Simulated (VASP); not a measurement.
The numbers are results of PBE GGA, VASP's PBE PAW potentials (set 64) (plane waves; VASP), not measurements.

VASP ran on this input.

**POSCAR**
```
HfSi2
7.5850180
  0.2424609935  -0.9701611783   0.0000000000
  0.2424609935   0.9701611783   0.0000000000
  0.0000000000   0.0000000000   0.4851653615
Hf Si
2 4
Direct
  0.8942600000   0.1057400000   0.2500000000
  0.1057400000   0.8942600000   0.7500000000
  0.2502100000   0.7497900000   0.2500000000
  0.7497900000   0.2502100000   0.7500000000
  0.4471700000   0.5528300000   0.7500000000
  0.5528300000   0.4471700000   0.2500000000
```

INCAR:
```
# general
SYSTEM  = HfSi2
PREC    = Accurate
ENCUT   = 390
LREAL   = .False.
LASPH   = .True.   # aspherical one-centre terms

# electronic loop
EDIFF   = 1E-6   # SCF stop (eV)
NELM    = 100   # most electronic steps
ALGO    = Normal   # blocked Davidson
LMAXMIX = 6   # l cut-off of mixed one-centre charges

# smearing
ISMEAR  = -1
SIGMA   = 0.1

# functional
GGA     = PE

# ions
ISIF    = 2

# output
LWAVE   = .False.
LCHARG  = .False.
```

### KPOINTS
```
K-points
0
gamma
6 6 6
```

POTCAR, in this order: Hf_pv Si (PBE.64 set). Program: vasp_std.

Output of the run:

OSZICAR:
```
       N       E                     dE             d eps       ncg     rms          rms(c)
DAV:   1     0.101180683933E+03    0.10118E+03   -0.15379E+04  2344   0.119E+03
DAV:   2    -0.395666504668E+02   -0.14075E+03   -0.13775E+03  2808   0.265E+02
DAV:   3    -0.462813567994E+02   -0.67147E+01   -0.66171E+01  2970   0.418E+01
DAV:   4    -0.463910653332E+02   -0.10971E+00   -0.10820E+00  2802   0.624E+00
DAV:   5    -0.463933856920E+02   -0.23204E-02   -0.23176E-02  2904   0.751E-01    0.626E+01
DAV:   6    -0.450535518765E+02    0.13398E+01   -0.44636E+00  2660   0.918E+00    0.397E+01
DAV:   7    -0.449880423931E+02    0.65509E-01   -0.13573E+00  2756   0.617E+00    0.386E+00
DAV:   8    -0.449348462964E+02    0.53196E-01   -0.35310E-01  2706   0.285E+00    0.107E+00
DAV:   9    -0.449361365809E+02   -0.12903E-02   -0.21899E-02  2852   0.810E-01    0.636E-01
DAV:  10    -0.449356208061E+02    0.51577E-03   -0.32453E-03  2810   0.243E-01    0.369E-01
DAV:  11    -0.449356262624E+02   -0.54564E-05   -0.20427E-04  2828   0.770E-02    0.515E-02
DAV:  12    -0.449356238269E+02    0.24355E-05   -0.10154E-05  2872   0.178E-02    0.996E-03
DAV:  13    -0.449356233042E+02    0.52266E-06   -0.24539E-06  2272   0.905E-03
   1 F= -.44935623E+02 E0= -.44909021E+02  d E =-.532055E-01
```

### OUTCAR
```
------------------------ aborting loop because EDIFF is reached ----------------------------------------
  FORCE on cell =-STRESS in cart. coord.  units (eV):
  Direction    XX          YY          ZZ          XY          YZ          ZX
  --------------------------------------------------------------------------------------
  Total       -0.2549096     -1.0399120     -1.3290142      0.0000000     -0.0000000      0.0000000
  in kB       -4.1003540    -16.7275281    -21.3778883      0.0000000     -0.0000000      0.0000000
  external PRESSURE =     -14.0685902 kB  Pullay stress =       0.0000000 kB
  volume of cell :       99.60
      direct lattice vectors                 reciprocal lattice vectors
     1.839071000 -7.358690000  0.000000000     0.271876398 -0.067946876  0.000000000
     1.839071000  7.358690000  0.000000000     0.271876398  0.067946876  0.000000000
     0.000000000  0.000000000  3.679988000     0.000000000  0.000000000  0.271740017
  FREE ENERGIE OF THE ION-ELECTRON SYSTEM (eV)
  ---------------------------------------------------
  free  energy   TOTEN  =       -44.9356233042 eV

  energy  without entropy=      -44.8824177969  energy(sigma->0) =      -44.90902055
```
(Selected blocks of OUTCAR.)

**OUTCAR**
```
 val. band max:        8.1541997557   @ k =   0.0000   0.0000   0.5000

 cond. band min:       8.1724550982   @ k =  -0.1667   0.1667   0.5000


 Fermi energy:         8.1623823610

 k-point     1 :       0.0000    0.0000    0.0000
  band No.  band energies     occupation
      1     -22.7113      2.00000
      2     -22.6205      2.00000
      3     -22.6068      2.00000
      4     -22.6060      2.00000
      5     -22.5872      2.00000
      6     -22.5617      2.00000
      7      -4.4702      2.00000
      8      -2.5662      2.00000
      9      -0.2813      2.00000
     10       4.4329      2.00000
     11       4.9833      2.00000
     12       5.0694      2.00000
     13       5.3509      2.00000
     14       5.5310      2.00000
     15       5.6032      2.00000
     16       5.6729      2.00000
     17       5.7248      2.00000
     18       8.0131      1.63297
     19       9.3841      0.00001
     20       9.5444      0.00000
     21       9.7891      0.00000
     22      10.0810      0.00000

 k-point     2 :       0.1667    0.0000    0.0000
  band No.  band energies     occupation
      1     -22.7059      2.00000
      2     -22.6521      2.00000
      3     -22.6362      2.00000
      4     -22.6038      2.00000
      5     -22.5842      2.00000
      6     -22.5591      2.00000
      7      -4.1241      2.00000
      8      -2.4765      2.00000
      9       0.1686      2.00000
     10       2.9850      2.00000
     11       4.0660      2.00000
     12       5.0717      2.00000
     13       5.0913      2.00000
     14       5.3869      2.00000
     15       5.5592      2.00000
     16       6.1441      2.00000
     17       6.4151      2.00000
     18       8.5177      0.05568
     19       8.5485      0.04122
     20       9.4026      0.00001
     21       9.4476      0.00001
     22       9.8104      0.00000

 k-point     3 :       0.3333    0.0000    0.0000
  band No.  band energies     occupation
      1     -22.7155      2.00000
...
```

Unless said otherwise, spin-orbit coupling is left out, though it shifts the bands of the heavy elements here.

The structure comes from a computed database's HfSi2 entry; how it stands against other phases isn't given here. The cell was not relaxed at this level. The run is one of a series of settings (ENCUT = 390 against the base run), some of them coarse on purpose.
